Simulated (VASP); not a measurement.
Method: LDA (Ceperley-Alder, Perdew-Zunger), VASP's LDA PAW potentials (set 64) (plane waves; VASP).

VASP input:

### KPOINTS
```
Automatic
0
G
10 10 10
```

**INCAR**
```
ALGO=Normal
EDIFF=1E-6
ENCUT=300
ISIF=2
ISMEAR=1
LASPH=.TRUE.
LCHARG=.FALSE.
LMAXMIX=4
LREAL=.FALSE.
LWAVE=.FALSE.
NELM=100
PREC=Accurate
SIGMA=0.136
SYSTEM=ZrSi2
```

POSCAR:
```
ZrSi2
7.6066460
  0.2404276471  -0.9706670982   0.0000000000
  0.2404276471   0.9706670982   0.0000000000
  0.0000000000   0.0000000000   0.4795197515
Zr Si
2 4
Cartesian
  0.2404276471  -0.7650603935   0.3596398137
  0.2404276471   0.7650603935   0.1198799379
  0.2404276471   0.0999010577   0.1198799379
  0.2404276471  -0.0999010577   0.3596398137
  0.2404276471   0.4848482156   0.3596398137
  0.2404276471  -0.4848482156   0.1198799379
```

POTCAR, in this order: Zr_sv Si (LDA.64 set). Program: vasp_std.

The run wrote:

### OSZICAR
```
       N       E                     dE             d eps       ncg     rms          rms(c)
DAV:   1     0.186786712357E+03    0.18679E+03   -0.15037E+04  9184   0.103E+03
DAV:   2    -0.311254018028E+02   -0.21791E+03   -0.21575E+03 10640   0.298E+02
DAV:   3    -0.480331529486E+02   -0.16908E+02   -0.16752E+02 16728   0.607E+01
DAV:   4    -0.485655408579E+02   -0.53239E+00   -0.53208E+00 11360   0.117E+01
DAV:   5    -0.485868606960E+02   -0.21320E-01   -0.21319E-01 14560   0.186E+00    0.246E+01
DAV:   6    -0.470439152435E+02    0.15429E+01   -0.65581E+00 11056   0.127E+01    0.102E+01
DAV:   7    -0.469622586608E+02    0.81657E-01   -0.65292E-01 14432   0.384E+00    0.311E+00
DAV:   8    -0.469451269202E+02    0.17132E-01   -0.73982E-02 11168   0.153E+00    0.674E-01
DAV:   9    -0.469446451810E+02    0.48174E-03   -0.51909E-03 13360   0.456E-01    0.219E-01
DAV:  10    -0.469445705397E+02    0.74641E-04   -0.60824E-04 11840   0.146E-01    0.835E-02
DAV:  11    -0.469445580622E+02    0.12477E-04   -0.13044E-04 13168   0.854E-02    0.169E-02
DAV:  12    -0.469445571686E+02    0.89366E-06   -0.71697E-06 11720   0.212E-02
   1 F= -.46944557E+02 E0= -.46944407E+02  d E =-.449466E-03
```

**OUTCAR**
```
------------------------ aborting loop because EDIFF is reached ----------------------------------------
  FORCE on cell =-STRESS in cart. coord.  units (eV):
  Direction    XX          YY          ZZ          XY          YZ          ZX
  --------------------------------------------------------------------------------------
  Total       -1.6871035     -2.1608619     -1.5562778      0.0000000      0.0000000      0.0000000
  in kB      -27.4398335    -35.1452599    -25.3120239      0.0000000      0.0000000      0.0000000
  external PRESSURE =     -29.2990391 kB  Pullay stress =       0.0000000 kB
  volume of cell :       98.51
      direct lattice vectors                 reciprocal lattice vectors
     1.828848000 -7.383521000  0.000000000     0.273396149 -0.067718369  0.000000000
     1.828848000  7.383521000  0.000000000     0.273396149  0.067718369  0.000000000
     0.000000000  0.000000000  3.647537000     0.000000000  0.000000000  0.274157603
 POSITION                                       TOTAL-FORCE (eV/Angst)
 -----------------------------------------------------------------------------------
      1.82885     -5.81954      2.73565         0.000000     -0.092591      0.000000
      1.82885      5.81954      0.91188         0.000000      0.092591     -0.000000
      1.82885      0.75991      0.91188         0.000000      0.205099      0.000000
      1.82885     -0.75991      2.73565         0.000000     -0.205099      0.000000
      1.82885      3.68807      2.73565         0.000000      0.006367      0.000000
      1.82885     -3.68807      0.91188         0.000000     -0.006367      0.000000
 -----------------------------------------------------------------------------------
    total drift:                                0.000000     -0.000000      0.000000
  FREE ENERGIE OF THE ION-ELECTRON SYSTEM (eV)
  ---------------------------------------------------
  free  energy   TOTEN  =       -46.9445571686 eV

  energy  without entropy=      -46.9441077025  energy(sigma->0) =      -46.94440735
```
(Selected blocks of OUTCAR.)

At this cut-off the stress carries a Pulay error, which pulls relaxed volumes low.

The structure comes from a computed database's entry for orthorhombic ZrSi2 (Cmcm). The cell was not relaxed at this level. The run is one of a series of settings (KPOINTS 10×10×10 Γ-centred mesh against the base run), some of them coarse on purpose.
